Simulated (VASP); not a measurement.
Consider the following.

```
Tm
1.0
    1.78412    -3.14529     0.00000
    1.78412     3.14529     0.00000
    0.00000     0.00000     5.43156
Tm
2
Cartesian
  1.78412   1.04843   1.35789
  1.87459  -1.04843   4.07367
```

Computed with PBE GGA, VASP's PBE PAW potentials (set 64) (plane waves; VASP). Settings: 400 eV cut-off, 11×11×6 Γ-centred mesh, first-order Methfessel-Paxton smearing of 0.10 eV, potentials Tm_3.

The 4f electrons are frozen in the core of the lanthanide potential, so 4f levels, which can set the real gap, and their magnetism are missing.

Q: Which forces act on the atoms, in eV/Å?

A: 
```csv
atom,Fx,Fy,Fz
Tm1,0.155,-0.036,0.000
Tm2,-0.155,0.036,0.000
```

Q: Give the stress tensor in GPa (positive for a compressed cell).

A: 
```
-0.37  -0.39   0.00
-0.39  -1.58   0.00
 0.00   0.00   1.09
```
The pressure is its mean diagonal, -0.28 GPa.

The compound is Tm in the hcp structure. The cell was not relaxed at this level, atoms are displaced from their ideal sites.
